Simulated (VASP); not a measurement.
A cell of Er (hcp) near equilibrium:

```
Er
1.0
    1.79147    -3.10292     0.00000
    1.79147     3.10292     0.00000
    0.00000     0.00000     5.53475
Er
2
Direct
  0.33333   0.66667   0.25000
  0.66667   0.33333   0.75000
```

The numbers are results of PBE GGA, VASP's PBE PAW potentials (set 64) (plane waves; VASP 6.6.1), not measurements.

The 4f electrons are frozen in the core of the lanthanide potential, so the 4f levels and their magnetism are missing.

```tsv
run	ΔE (meV/atom)	σxx	σyy	σzz	largest shear component, with its sign (GPa)	largest force (eV/Å)
as it is	0.0	0.10	0.10	0.21	0.00	0.000
after one change	8.9	0.86	2.96	0.96	0.00	0.033
```
Stress is in GPa, positive when the cell is compressed.

**Question.** What was changed between the two runs?
A) atom 2 (Er) moved by -0.200 Å along z
B) biaxial strain of -1.0 % in the xz plane
C) biaxial strain of +1.5 % in the xy plane
D) uniaxial strain of -3.0 % along y

**Answer.** D, uniaxial strain of -3.0 % along y

The metal is Er in the hcp structure.
